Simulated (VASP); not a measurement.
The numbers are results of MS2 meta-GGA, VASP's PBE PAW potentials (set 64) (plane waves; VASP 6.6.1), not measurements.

Input for VASP

### INCAR
```
# general
SYSTEM   =  NbN
PREC     =  Accurate
ENCUT    =  520
LREAL    =  .FALSE.
LASPH    =  .TRUE.

# electronic loop
EDIFF    =  1E-7
NELM     =  100
ALGO     =  Normal
LMAXMIX  =  4
LMIXTAU  =  .TRUE.

# smearing
ISMEAR   =  1
SIGMA    =  0.1

# functional
METAGGA  =  MS2

# ions
ISIF     =  2

# output
LWAVE    =  .FALSE.
LCHARG   =  .FALSE.
```

**POSCAR**
```
NbN
4.3068410
  0.0000000000   0.4999999806   0.4999999806
  0.4999999806   0.0000000000   0.4999999806
  0.4999999806   0.4999999806   0.0000000000
Nb N
1 1
Cartesian
  0.0000000000   0.0000000000   0.0000000000
  0.4999999806   0.4999999806   0.4999999806
```

### KPOINTS
```
kpoints
0
G
14 14 14
0 0 0
```

POTCAR, in this order: Nb_sv N (PBE.64 set). Program: vasp_std.

The resulting files:

File OUTCAR:
```
 ion  position               nearest neighbor table
   1  0.000  0.000  0.000-   2 2.15   2 2.15   2 2.15   2 2.15   2 2.15   2 2.15
   2  0.500  0.500  0.500-   1 2.15   1 2.15   1 2.15   1 2.15   1 2.15   1 2.15
  LATTYP: Found a face centered cubic cell.
 ALAT       =     4.3068408332
 Subroutine PRICEL returns:
 Original cell was already a primitive cell.
 Subroutine GETGRP returns: Found 48 space group operations
The static configuration has the point symmetry O_h .
The dynamic configuration has the point symmetry O_h .
 Subroutine INISYM returns: Found 48 space group operations
 Subroutine IBZKPT returns following result:
 Found    104 irreducible k-points:

 Following reciprocal coordinates:
            Coordinates               Weight
  0.000000  0.000000  0.000000      1.000000
  0.071429  0.000000  0.000000      8.000000
  0.142857  0.000000  0.000000      8.000000
  0.214286  0.000000  0.000000      8.000000
  0.285714  0.000000  0.000000      8.000000
  0.357143  0.000000  0.000000      8.000000
  0.428571  0.000000  0.000000      8.000000
  0.500000  0.000000  0.000000      4.000000
  0.071429  0.071429  0.000000      6.000000
...
```

File OSZICAR:
```
       N       E                     dE             d eps       ncg     rms          rms(c)
DAV:   1     0.130443243239E+03    0.13044E+03   -0.98251E+03  2704   0.138E+03
DAV:   2    -0.492332340948E+02   -0.17968E+03   -0.17256E+03  3274   0.492E+02
DAV:   3    -0.607505066396E+02   -0.11517E+02   -0.11012E+02  4484   0.998E+01
DAV:   4    -0.615074159626E+02   -0.75691E+00   -0.67314E+00  3605   0.205E+01
DAV:   5    -0.615929776840E+02   -0.85562E-01   -0.84032E-01  3925   0.471E+00    0.313E+01
DAV:   6    -0.182224515804E+02    0.43371E+02   -0.99636E+01  3694   0.799E+01    0.729E+00
DAV:   7    -0.246159002837E+02   -0.63934E+01   -0.21867E+01  3822   0.373E+01    0.950E+00
DAV:   8    -0.278591903792E+02   -0.32433E+01   -0.10404E+00  3204   0.129E+01    0.109E+01
DAV:   9    -0.232471667756E+02    0.46120E+01   -0.11099E+01  3889   0.250E+01    0.658E+00
DAV:  10    -0.193538257925E+02    0.38933E+01   -0.31617E+00  2949   0.242E+01    0.200E+00
DAV:  11    -0.220342390853E+02   -0.26804E+01   -0.26857E+00  4117   0.205E+01    0.124E+00
DAV:  12    -0.221747510891E+02   -0.14051E+00   -0.54563E-01  4518   0.514E+00    0.105E+00
DAV:  13    -0.221991812638E+02   -0.24430E-01   -0.61813E-02  3526   0.322E+00    0.614E-01
DAV:  14    -0.221978666766E+02    0.13146E-02   -0.57273E-03  4235   0.953E-01    0.368E-01
DAV:  15    -0.221969472352E+02    0.91944E-03   -0.55928E-03  4227   0.930E-01    0.130E-01
DAV:  16    -0.221972602017E+02   -0.31297E-03   -0.63612E-04  4553   0.276E-01    0.922E-02
DAV:  17    -0.221974849350E+02   -0.22473E-03   -0.18751E-03  4431   0.322E-01    0.972E-02
DAV:  18    -0.221974047470E+02    0.80188E-04   -0.26481E-04  4843   0.164E-01    0.422E-02
DAV:  19    -0.221974412535E+02   -0.36506E-04   -0.29181E-05  4561   0.578E-02    0.139E-02
DAV:  20    -0.221974315831E+02    0.96704E-05   -0.27571E-06  4010   0.224E-02    0.930E-03
DAV:  21    -0.221974384353E+02   -0.68522E-05   -0.25047E-07  2783   0.710E-03    0.806E-03
DAV:  22    -0.221974389674E+02   -0.53210E-06   -0.49676E-07  2814   0.111E-02    0.177E-03
DAV:  23    -0.221974402986E+02   -0.13312E-05   -0.28002E-08  1497   0.304E-03    0.386E-04
DAV:  24    -0.221974402940E+02    0.46216E-08   -0.20957E-08  1452   0.164E-03
   1 F= -.22197440E+02 E0= -.22197295E+02  d E =-.437165E-03
```

File OUTCAR:
```
------------------------ aborting loop because EDIFF is reached ----------------------------------------
  FORCE on cell =-STRESS in cart. coord.  units (eV):
  Direction    XX          YY          ZZ          XY          YZ          ZX
  --------------------------------------------------------------------------------------
  Total        2.9127078      2.9127078      2.9127078      0.0000000     -0.0000000      0.0000000
  in kB      233.6635830    233.6635830    233.6635830      0.0000000     -0.0000000      0.0000000
  external PRESSURE =     233.6635830 kB  Pullay stress =       0.0000000 kB
  volume of cell :       19.97
      direct lattice vectors                 reciprocal lattice vectors
     0.000000000  2.153420417  2.153420417    -0.232188752  0.232188752  0.232188752
     2.153420417  0.000000000  2.153420417     0.232188752 -0.232188752  0.232188752
     2.153420417  2.153420417  0.000000000     0.232188752  0.232188752 -0.232188752
 POSITION                                       TOTAL-FORCE (eV/Angst)
 -----------------------------------------------------------------------------------
      0.00000      0.00000      0.00000        -0.000000     -0.000000     -0.000000
      2.15342      2.15342      2.15342         0.000000      0.000000      0.000000
 -----------------------------------------------------------------------------------
    total drift:                                0.000000     -0.000000     -0.000000
  FREE ENERGIE OF THE ION-ELECTRON SYSTEM (eV)
  ---------------------------------------------------
  free  energy   TOTEN  =       -22.1974402940 eV

  energy  without entropy=      -22.1970031295  energy(sigma->0) =      -22.19729457
```
(Selected blocks of OUTCAR.)

OUTCAR:
```
 val. band max:       14.9169728847   @ k =  -0.2857   0.3571   0.1429

 cond. band min:      15.0115789566   @ k =  -0.3571   0.2857   0.1429


 Fermi energy:        14.9285478051

 k-point     1 :       0.0000    0.0000    0.0000
  band No.  band energies     occupation
      1     -42.7039      2.00000
      2     -17.6957      2.00000
      3     -17.6957      2.00000
      4     -17.6957      2.00000
      5      -4.0952      2.00000
      6      11.3228      2.00000
      7      11.3228      2.00000
      8      11.3228      2.00000
      9      12.7635      2.00000
     10      12.7635      2.00000
     11      12.7635      2.00000
     12      15.1256     -0.01756
     13      15.1256     -0.01756

 k-point     2 :       0.0714    0.0000    0.0000
  band No.  band energies     occupation
      1     -42.6953      2.00000
      2     -17.7689      2.00000
      3     -17.7011      2.00000
      4     -17.7011      2.00000
      5      -3.9675      2.00000
      6      10.6807      2.00000
      7      10.8443      2.00000
      8      10.8443      2.00000
      9      12.9721      2.00000
     10      12.9721      2.00000
     11      13.1078      2.00000
     12      15.6711     -0.00000
     13      15.6711     -0.00000

 k-point     3 :       0.1429    0.0000    0.0000
  band No.  band energies     occupation
      1     -42.6714      2.00000
      2     -17.9692      2.00000
      3     -17.7161      2.00000
      4     -17.7161      2.00000
      5      -3.6087      2.00000
      6       9.4842      2.00000
      7       9.9476      2.00000
      8       9.9476      2.00000
      9      13.4262      2.00000
     10      13.4262      2.00000
     11      13.5913      2.00000
     12      16.9175     -0.00000
     13      16.9175     -0.00000

 k-point     4 :       0.2143    0.0000    0.0000
  band No.  band energies     occupation
      1     -42.6367      2.00000
      2     -18.2468      2.00000
      3     -17.7377      2.00000
...
```

The compound is NbN in the rock salt structure, the cubic δ form, which competes with hexagonal ones. This cell is one point of a volume scan, at 0.94 of the reference volume.
